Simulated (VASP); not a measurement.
# NaAgCN2 (Cm) in VASP: single point with r2SCAN

Aim: the single point of NaAgCN2 with r2SCAN.

Everything below comes from runs of VASP 6.6.1. Logs are shortened: lines on timing, memory, paths and dates and some standing lists are left out, and cuts for length are marked.

### Step 1. The cell of the first run

The typed cell holds 5 atoms: a = 5.892 Å, b = 4.920 Å, c = 3.479 Å, α = 45.00°, β = 107.17°, γ = 90.00°.

### Step 2. Single point, r2SCAN

POSCAR reads:

```
NaAgCN2
1.0
    5.8923893200      0.0000000000      0.0000000000
    0.0000000000      4.9198246310      0.0000000000
   -1.0269781000      2.4599123160      2.2353588490
Ag Na C N
1 1 1 2
Direct
    0.6747404363      0.6625460330      0.6749079340
    0.3133283548      0.3434365738      0.3131268524
    0.0055206073      0.9972173883      0.0055652234
    0.2339918961      0.8829553408      0.2340893184
    0.7724187055      0.1138446640      0.7723106720
```

INCAR.step1 reads:

```
SYSTEM = NaAgCN2
  PREC = Accurate
  ENCUT = 520
  ISMEAR = 0
  SIGMA = 0.01
  LREAL = .FALSE.
  LASPH = .TRUE.
  NELM = 100
  NBANDS = 24
  GGA = PE
  ALGO = Normal
  EDIFF = 1E-4
  LWAVE = .TRUE.
  LCHARG = .FALSE.
```

INCAR.step2 reads:

```
SYSTEM = NaAgCN2
  PREC = Accurate
  ENCUT = 520
  EDIFF = 1E-6
  ISMEAR = 0
  SIGMA = 0.01
  LREAL = .FALSE.
  LASPH = .TRUE.
  NELM = 100
  ALGO = Normal
  ISIF = 2
  LWAVE = .FALSE.
  LCHARG = .TRUE.
  METAGGA = R2SCAN
  LMIXTAU = .TRUE.
  LELF = .TRUE.
  LVHAR = .TRUE.
  NBANDS = 24
  ISTART = 1
```

KPOINTS reads:

```
Automatic mesh
0
G
  4 10 10
  0 0 0
```

Potentials or basis: VASP PAW PBE potentials, release 64 (Ag, Na_pv, C, N).

Started as:

```console
cat potpaw_PBE.64/Ag/POTCAR potpaw_PBE.64/Na_pv/POTCAR potpaw_PBE.64/C/POTCAR potpaw_PBE.64/N/POTCAR > POTCAR
cp INCAR.step1 INCAR
mpirun -np 1 vasp_std > vasp.out
cp INCAR.step2 INCAR
mpirun -np 1 vasp_std > vasp.out
```

OUTCAR:

```text
SYSTEM = NaAgCN2
   PREC = Accurate
   ENCUT = 520
   EDIFF = 1E-6
   ISMEAR = 0
   LREAL = .FALSE.
   LASPH = .TRUE.
   NELM = 100
   ISIF = 2
   METAGGA = R2SCAN
   ISTART = 1

 ion  position               nearest neighbor table
   1  0.675  0.663  0.675-   4 2.36   5 2.51   5 2.51   5 2.51   5 2.52   2 3.13   2 3.13   2 3.13
                             2 3.13
   2  0.313  0.343  0.313-   1 3.13   1 3.13   1 3.13   1 3.13
   3  0.006  0.997  0.006-   4 1.22   5 1.25
   4  0.234  0.883  0.234-   3 1.22   1 2.36
   5  0.772  0.114  0.772-   3 1.25   1 2.51   1 2.51   1 2.51   1 2.52

  LATTYP: Found a base centered monoclinic cell.
 ALAT       =     4.9199647160
 B/A-ratio  =     0.9999715272
 C/A-ratio  =     1.1976486947
 COS(beta)  =    -0.4174737663

  Lattice vectors:

 A1 = (  -1.0269781000,   2.4599123160,   2.2353588490)
 A2 = (  -1.0269781000,  -2.4599123150,   2.2353588490)
 A3 = (   5.8923893200,   0.0000000000,   0.0000000000)

Analysis of symmetry for initial positions (statically):
=====================================================================
 Subroutine PRICEL returns:
 Original cell was already a primitive cell.

 Routine SETGRP: Setting up the symmetry group for a
 base centered monoclinic supercell.

 Subroutine GETGRP returns: Found  2 space group operations
 (whereof  2 operations were pure point group operations)
 out of a pool of  4 trial point group operations.

The static configuration has the point symmetry C_1h.

Analysis of symmetry for dynamics (positions and initial velocities):
=====================================================================
 Subroutine PRICEL returns:
 Original cell was already a primitive cell.

 Routine SETGRP: Setting up the symmetry group for a
 base centered monoclinic supercell.

 Subroutine GETGRP returns: Found  2 space group operations
 (whereof  2 operations were pure point group operations)
 out of a pool of  4 trial point group operations.

The dynamic configuration has the point symmetry C_1h.

 Subroutine INISYM returns: Found  2 space group operations
 (whereof  2 operations are pure point group operations),
 and found     1 'primitive' translations

----------------------------------------------------------------------------------------

                                     Primitive cell

  volume of cell :      64.8020

  direct lattice vectors                    reciprocal lattice vectors
     5.892389320  0.000000000  0.000000000     0.169710443  0.000000000  0.077969096
     0.000000000  4.919824631  0.000000000     0.000000000  0.203259278 -0.223677733
    -1.026978100  2.459912316  2.235358849     0.000000000  0.000000000  0.447355466

  length of vectors
     5.892389320  4.919824631  3.478890887     0.186764060  0.302235111  0.447355466

  position of ions in fractional coordinates (direct lattice)
     0.674740436  0.662546033  0.674907934
     0.313328355  0.343436574  0.313126852
     0.005520607  0.997217388  0.005565223
     0.233991896  0.882955341  0.234089318
     0.772418706  0.113844664  0.772310672

  ion indices of the primitive-cell ions
   primitive index   ion index
                 1           1
                 2           2
                 3           3
                 4           4
                 5           5

----------------------------------------------------------------------------------------

 KPOINTS: Automatic mesh

Automatic generation of k-mesh.
 Grid dimensions read from file:
 generate k-points for:    4   10   10

 Generating k-lattice:

  Cartesian coordinates                     Fractional coordinates (reciprocal lattice)
     0.042427611  0.000000000  0.019492274     0.250000000  0.000000000  0.000000000
     0.000000000  0.020325928 -0.022367773     0.000000000  0.100000000  0.000000000
     0.000000000  0.000000000  0.044735547     0.000000000  0.000000000  0.100000000

  Length of vectors
     0.046691015  0.030223511  0.044735547

  Shift w.r.t. Gamma in fractional coordinates (k-lattice)
     0.000000000  0.000000000  0.000000000

 Subroutine IBZKPT returns following result:
 ===========================================

 Found    117 irreducible k-points:

 Following reciprocal coordinates:
            Coordinates               Weight
  0.000000  0.000000  0.000000      1.000000
  0.250000  0.000000 -0.000000      2.000000
  0.500000  0.000000 -0.000000      1.000000
  0.000000  0.100000  0.000000      4.000000
  0.250000  0.100000 -0.000000      4.000000
  0.500000  0.100000 -0.000000      4.000000
[... 16 lines left out ...]
  0.000000  0.000000  0.100000      2.000000
  0.250000  0.000000  0.100000      2.000000
 [... further k-points ...]
   k-points           NKPTS =    117   k-points in BZ     NKDIM =    117   number of bands    NBANDS=     24
   number of dos      NEDOS =    301   number of ions     NIONS =      5
   total plane-waves  NPLWV =  53760
   dimension x,y,z NGX =    48 NGY =   40 NGZ =   28
   dimension x,y,z NGXF=    96 NGYF=   80 NGZF=   56
   ions per type =               1   1   1   2
   NGX,Y,Z   is equivalent  to a cutoff of  13.54, 13.52, 13.38 a.u.
   NGXF,Y,Z  is equivalent  to a cutoff of  27.09, 27.03, 26.76 a.u.
 SYSTEM =  NaAgCN2
   PREC   = accura    normal or accurate (medium, high low for compatibility)
   ISTART =      1    job   : 0-new  1-cont  2-samecut
   ICHARG =      0    charge: 1-file 2-atom 10-const
   ISPIN  =      1    spin polarized calculation?
   LNONCOLLINEAR =      F non collinear calculations
   LSORBIT =      F    spin-orbit coupling
   LASPH  =      T    aspherical Exc in radial PAW
   ENCUT  =  520.0 eV  38.22 Ry    6.18 a.u.  10.96  9.15  6.47*2*pi/ulx,y,z
   NELM   =    100;   NELMIN=  2; NELMDL=  0     # of ELM steps
   EDIFF  = 0.1E-05   stopping-criterion for ELM
   LREAL  =      F    real-space projection
   EDIFFG = 0.1E-04   stopping-criterion for IOM
   NSW    =      0    number of steps for IOM
   IBRION =     -1    ionic relax: 0-MD 1-quasi-New 2-CG
   NFREE  =      0    steps in history (QN), initial steepest desc. (CG)
   ISIF   =      2    stress and relaxation
   ISYM   =      2    0-nonsym 1-usesym 2-fastsym
   POTIM  = 0.5000    time-step for ionic-motion
   TEBEG  =    0.0;   TEEND  =   0.0 temperature during run
   PSTRESS=    0.0 pullay stress
   NELECT =      32.0000    total number of electrons
   NUPDOWN=      -1.0000    fix difference up-down
   EMIN   =  10.00;   EMAX   =-10.00  energy-range for DOS
   EFERMI =   0.00;   METHOD = LEGACY
   ISMEAR =     0;   SIGMA  =   0.01  broadening in eV -4-tet -1-fermi 0-gaus
   EFERMI_NEDOS =   21; number of points for ismear=-14 and -15
   IALGO  =     38    algorithm
   IMIX   =      4    mixing-type and parameters
     AMIX     =   0.40;   BMIX     =  1.00
     AMIX_MAG =   1.60;   BMIX_MAG =  1.00
  volume/ion in A,a.u.               =      12.96        87.46
  Fermi-wavevector in a.u.,A,eV,Ry     =   1.293983  2.445274 22.781502  1.674393
  Thomas-Fermi vector in A             =   2.425595
   LORBIT       =      0    0 simple, 1 ext, 2 COOP (PROOUT), +10 PAW based schemes
   METAGGA = R2SCAN    functional components
   LHFCALC =     F    Hartree Fock is set to
   AEXX    =    0.0000 exact exchange contribution
   IVDW    =     0    specifies the selected vdW correction
   LEPSILON=     F    determine dielectric tensor
   LRPA    =     F    only Hartree local field effects (RPA)
 non-spin polarized calculation
 Gauss-broadening in eV      SIGMA  =   0.01
  energy-cutoff  :      520.00
  volume of cell :       64.80
 maximum number of plane-waves:      1768
 NGX is ok and might be reduce to    48
   NGX = 21   NGY = 19   NGZ = 13

 number of electron      32.0000001 magnetization

 Free energy of the ion-electron system (eV)
  ---------------------------------------------------
  ext. energy  EPLUGINS =         0.00000000
  ---------------------------------------------------
  free energy    TOTEN  =       -53.43001880 eV

  energy without entropy =      -53.43001880  energy(sigma->0) =      -53.43001880

 E-fermi :   3.6921     XC(G=0): -10.7181

 val. band max:        3.5994238323   @ k =   0.0000   0.5000   0.0000
 cond. band min:       4.6865908738   @ k =   0.0000   0.0000   0.0000
 fundamental gap:      1.0871670415
 Fermi energy:         3.6921219644

 k-point     1 :       0.0000    0.0000    0.0000
  band No.  band energies     occupation
      1     -20.5475      2.00000
      2     -20.4734      2.00000
      3     -20.4730      2.00000
      4     -16.2806      2.00000
      5     -14.0440      2.00000
      6      -4.2639      2.00000
[... 16 lines left out ...]
     23      15.2757      0.00000
     24      16.0647      0.00000

 k-point     2 :       0.2500    0.0000   -0.0000
  band No.  band energies     occupation
      1     -20.5491      2.00000
      2     -20.4734      2.00000
      3     -20.4730      2.00000
      4     -16.2587      2.00000
      5     -14.0776      2.00000
      6      -4.0469      2.00000
[... 16 lines left out ...]
     23      15.4501      0.00000
     24      15.7367      0.00000

 k-point     3 :       0.5000    0.0000   -0.0000
  band No.  band energies     occupation
      1     -20.5506      2.00000
      2     -20.4734      2.00000
      3     -20.4730      2.00000
      4     -16.2360      2.00000
      5     -14.1116      2.00000
      6      -3.6974      2.00000
[... 16 lines left out ...]
     23      14.6324      0.00000
     24      16.4659      0.00000

 k-point     4 :       0.0000    0.1000    0.0000
  band No.  band energies     occupation
      1     -20.5469      2.00000
      2     -20.4793      2.00000
      3     -20.4727      2.00000
      4     -16.2608      2.00000
      5     -14.0341      2.00000
      6      -4.2112      2.00000
[... 16 lines left out ...]
     23      14.5435      0.00000
     24      15.9935      0.00000

 k-point     5 :       0.2500    0.1000   -0.0000
  band No.  band energies     occupation
      1     -20.5478      2.00000
      2     -20.4793      2.00000
      3     -20.4727      2.00000
      4     -16.2475      2.00000
      5     -14.0545      2.00000
      6      -4.0791      2.00000
[... 16 lines left out ...]
     23      14.9721      0.00000
     24      15.6332      0.00000

 k-point     6 :       0.5000    0.1000   -0.0000
  band No.  band energies     occupation
      1     -20.5497      2.00000
      2     -20.4793      2.00000
      3     -20.4727      2.00000
      4     -16.2209      2.00000
      5     -14.0947      2.00000
      6      -3.6928      2.00000
[... 16 lines left out ...]
     23      14.7150      0.00000
     24      16.4012      0.00000
[... 379 lines left out ...]
 k-point    21 :       0.2500    0.5000    0.0000
  band No.  band energies     occupation
      1     -20.5402      2.00000
      2     -20.5385      2.00000
      3     -20.4665      2.00000
      4     -16.0703      2.00000
      5     -13.9357      2.00000
      6      -3.6583      2.00000
[... 16 lines left out ...]
     23      14.7711      0.00000
     24      15.2077      0.00000

 k-point    22 :       0.5000    0.5000    0.0000
  band No.  band energies     occupation
      1     -20.5405      2.00000
      2     -20.5383      2.00000
      3     -20.4665      2.00000
      4     -16.0702      2.00000
      5     -13.9358      2.00000
      6      -3.5393      2.00000
[... 16 lines left out ...]
     23      15.1753      0.00000
     24      15.4506      0.00000

 k-point    23 :       0.0000    0.0000    0.1000
  band No.  band energies     occupation
      1     -20.5464      2.00000
      2     -20.4805      2.00000
      3     -20.4768      2.00000
      4     -16.2402      2.00000
      5     -14.0275      2.00000
      6      -4.1410      2.00000
[... 16 lines left out ...]
     23      14.4038      0.00000
     24      15.4691      0.00000

 k-point    24 :       0.2500    0.0000    0.1000
  band No.  band energies     occupation
      1     -20.5484      2.00000
      2     -20.4804      2.00000
      3     -20.4768      2.00000
      4     -16.2125      2.00000
      5     -14.0695      2.00000
      6      -3.8025      2.00000
[... 16 lines left out ...]
     23      14.8150      0.00000
     24      15.7710      0.00000

 [... further k-points ...]
[... 5 lines left out ...]
  --------------------------------------------------------------------------------------
  -------------------------------------------------------------------------------------
  Total        0.3770109     -0.0827141      0.0098360      0.0000000      0.0000000      0.2155611
  in kB        9.3212934     -2.0450401      0.2431863      0.0000000      0.0000000      5.3295761
  external PRESSURE =       2.5064799 kB  Pullay stress =       0.0000000 kB

 VOLUME and BASIS-vectors are now :
 -----------------------------------------------------------------------------
  energy-cutoff  :      520.00
  volume of cell :       64.80
      direct lattice vectors                 reciprocal lattice vectors
     5.892389320  0.000000000  0.000000000     0.169710443  0.000000000  0.077969096
     0.000000000  4.919824631  0.000000000     0.000000000  0.203259278 -0.223677733
    -1.026978100  2.459912316  2.235358849     0.000000000  0.000000000  0.447355466

 POSITION                                       TOTAL-FORCE (eV/Angst)
 -----------------------------------------------------------------------------------
      3.28272      4.91982      1.50866        -0.012040     -0.000000     -0.007595
      1.52468      2.45991      0.69995        -0.005405      0.000000      0.001635
      0.02681      4.91982      0.01244        -0.042640     -0.000000     -0.021993
      1.13837      4.91982      0.52327         0.246127      0.000000      0.112308
      3.75825      2.45991      1.72639        -0.186043     -0.000000     -0.084355
 -----------------------------------------------------------------------------------
    total drift:                               -0.018950     -0.000028     -0.006210

  FREE ENERGIE OF THE ION-ELECTRON SYSTEM (eV)
  ---------------------------------------------------
  free  energy   TOTEN  =       -53.4300188017 eV

  energy  without entropy=      -53.4300188017  energy(sigma->0) =      -53.43001880
```

Run time: 7.8 min. Hardware: 1 thread of Intel Xeon Platinum 8375C at 2.90GHz (Ice Lake), shared host; peak memory 0.37 GiB.

Results:

* Free energy: -53.4300 eV
* Pressure: 0.3 GPa
* Largest force: 0.271 eV/Å
* Band gap on the k mesh: 1.09 eV, indirect (least direct gap 2.48 eV)

Forces in eV/Å, atoms in the order of the input:
```
Ag  -0.012  0.000 -0.008
Na  -0.005  0.000  0.002
C   -0.043  0.000 -0.022
N    0.246  0.000  0.112
N   -0.186  0.000 -0.084
```

Levels at points of the mesh, in eV from the valence-band top:
```tsv
k point	band 12	band 13	band 14	band 15	band 16	band 17	band 18	band 19	band 20	band 21
(0.00, 0.00, 0.00)	-2.76	-2.76	-2.11	-1.41	-1.41	1.09	5.72	6.54	6.54	7.17
(0.50, 0.00, 0.00)	-3.23	-2.84	-2.29	-0.87	-0.87	1.67	4.48	5.99	5.99	8.88
(0.00, 0.50, 0.00)	-3.27	-2.88	-2.54	-1.77	0.00	3.80	5.08	6.00	6.70	8.29
(0.50, 0.50, 0.00)	-3.27	-2.88	-2.54	-1.77	0.00	3.80	5.08	6.00	6.70	8.29
(0.00, 0.00, 0.50)	-2.76	-2.53	-2.45	-1.74	-1.65	3.40	3.92	5.49	8.00	8.04
(0.50, 0.00, 0.50)	-2.76	-2.53	-2.45	-1.74	-1.65	3.40	3.92	5.49	8.00	8.04
```

Caveat: the PAW data sets were made with another functional, which shifts forces and pressure a little.
